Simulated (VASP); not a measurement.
Output of a VASP run:

OSZICAR:
```
       N       E                     dE             d eps       ncg     rms          rms(c)
DAV:   1     0.278208347849E+02    0.27821E+02   -0.82340E+03   568   0.102E+03
DAV:   2    -0.681700295472E+02   -0.95991E+02   -0.92960E+02   778   0.221E+02
DAV:   3    -0.721461550556E+02   -0.39761E+01   -0.39657E+01   894   0.438E+01
DAV:   4    -0.722050363635E+02   -0.58881E-01   -0.58865E-01   718   0.426E+00
DAV:   5    -0.722058651397E+02   -0.82878E-03   -0.82876E-03   806   0.496E-01    0.423E+00
DAV:   6    -0.656880920514E+02    0.65178E+01   -0.39459E+00   872   0.160E+01    0.269E+00
DAV:   7    -0.650817089773E+02    0.60638E+00   -0.24465E-01   572   0.488E+00    0.150E+00
DAV:   8    -0.648664826659E+02    0.21523E+00   -0.41172E-01   572   0.549E+00    0.819E-01
DAV:   9    -0.648387186035E+02    0.27764E-01   -0.52652E-01   566   0.604E+00    0.759E-01
DAV:  10    -0.650681393766E+02   -0.22942E+00   -0.12396E-01   566   0.276E+00    0.425E-01
DAV:  11    -0.651095513200E+02   -0.41412E-01   -0.87863E-03   632   0.759E-01    0.263E-01
DAV:  12    -0.651333722611E+02   -0.23821E-01   -0.72504E-03   700   0.787E-01    0.986E-02
DAV:  13    -0.651372260599E+02   -0.38538E-02   -0.21637E-03   638   0.430E-01    0.283E-02
DAV:  14    -0.651366154978E+02    0.61056E-03   -0.10989E-03   676   0.302E-01    0.260E-02
DAV:  15    -0.651368516465E+02   -0.23615E-03   -0.61758E-05   760   0.553E-02    0.163E-02
DAV:  16    -0.651375063925E+02   -0.65475E-03   -0.25518E-04   578   0.154E-01    0.163E-02
DAV:  17    -0.651375390557E+02   -0.32663E-04   -0.35418E-05   666   0.618E-02    0.273E-03
DAV:  18    -0.651375400152E+02   -0.95954E-06   -0.59135E-06   572   0.289E-02    0.162E-03
DAV:  19    -0.651375409749E+02   -0.95973E-06   -0.52748E-07   590   0.825E-03    0.196E-03
DAV:  20    -0.651375433516E+02   -0.23767E-05   -0.55308E-07   560   0.702E-03    0.631E-04
DAV:  21    -0.651375437903E+02   -0.43868E-06   -0.26167E-07   506   0.514E-03    0.368E-04
DAV:  22    -0.651375438377E+02   -0.47336E-07   -0.25094E-08   328   0.130E-03
   1 F= -.65137544E+02 E0= -.65137544E+02  d E =0.000000E+00
       N       E                     dE             ncg
       N       E                     dE             ncg
       N       E                     dE             ncg
```

OUTCAR:
```
------------------------ aborting loop because EDIFF is reached ----------------------------------------
  FORCE on cell =-STRESS in cart. coord.  units (eV):
  Direction    XX          YY          ZZ          XY          YZ          ZX
  --------------------------------------------------------------------------------------
  Total       -0.0273338     -0.0273338     -0.0273338      0.0000000      0.0000000     -0.0000000
  in kB       -0.6342472     -0.6342472     -0.6342472      0.0000000      0.0000000     -0.0000000
  external PRESSURE =      -0.6342472 kB  Pullay stress =       0.0000000 kB
  volume of cell :       69.05
      direct lattice vectors                 reciprocal lattice vectors
     4.102519740  0.000000000  0.000000000     0.243752636  0.000000000  0.000000000
     0.000000000  4.102519740  0.000000000     0.000000000  0.243752636  0.000000000
     0.000000000  0.000000000  4.102519740     0.000000000  0.000000000  0.243752636
 POSITION                                       TOTAL-FORCE (eV/Angst)
 -----------------------------------------------------------------------------------
      2.05126      2.05126      2.05126         0.000000      0.000000      0.000000
      0.00000      0.00000      0.00000         0.000000      0.000000      0.000000
 -----------------------------------------------------------------------------------
    total drift:                                0.000000      0.000000      0.000000
  FREE ENERGIE OF THE ION-ELECTRON SYSTEM (eV)
  ---------------------------------------------------
  free  energy   TOTEN  =       -65.1375438377 eV

  energy  without entropy=      -65.1375438377  energy(sigma->0) =      -65.13754384

 total charge

# of ion       s       p       d       tot
------------------------------------------
    1        1.946   5.395   0.031   7.372
    2        0.838   0.020   8.831   9.689
--------------------------------------------------
tot          2.784   5.415   8.862  17.061
```
(Selected blocks of OUTCAR.)

**POSCAR**
```
RbAu
1
    4.1025197403     0.0000000000     0.0000000000
    0.0000000000     4.1025197403     0.0000000000
   -0.0000000000    -0.0000000000     4.1025197403
Rb Au
1 1
Direct
  0.5000000000   0.5000000000   0.5000000000
  0.0000000000   0.0000000000   0.0000000000
```

Q: Reconstruct the remaining input files.

A: This is not unique; one that fits is the input of the run itself, r2SCAN meta-GGA, plane waves, VASP's PBE PAW potentials (set 64).

### KPOINTS_OPT
```
k-points along high-symmetry lines
10
Line-mode
Reciprocal
  0.000000   0.000000   0.000000 ! GAMMA
  0.000000   0.500000   0.000000 ! X

  0.000000   0.500000   0.000000 ! X
  0.500000   0.500000   0.000000 ! M

  0.500000   0.500000   0.000000 ! M
  0.000000   0.000000   0.000000 ! GAMMA

  0.000000   0.000000   0.000000 ! GAMMA
  0.500000   0.500000   0.500000 ! R

  0.500000   0.500000   0.500000 ! R
  0.000000   0.500000   0.000000 ! X

  0.500000   0.500000   0.500000 ! R
  0.500000   0.500000   0.000000 ! M
```

**KPOINTS**
```
Automatic mesh
0
Gamma
7 7 7
0 0 0
```

### INCAR
```
PREC = Accurate
LMIXTAU = T
NEDOS = 601
LWAVE = F
ENCUT = 400
NELM = 100   # most electronic steps
ALGO = Normal   # blocked Davidson
LASPH = T   # aspherical one-centre terms
ISIF = 2   # forces and stress, cell fixed
LCHARG = F
EDIFF = 1E-7
METAGGA = R2SCAN
LREAL = F
SYSTEM = RbAu
ISMEAR = -5   # tetrahedra, Bloechl
LORBIT = 11   # lm-projected
LMAXMIX = 6   # l cut-off of mixed one-centre charges
```

POTCAR, in this order: Rb_sv Au (PBE.64 set). Program: vasp_std.

The structure comes from a computed database's RbAu entry (Pm-3m); how it stands against other phases isn't given here. It was relaxed first.
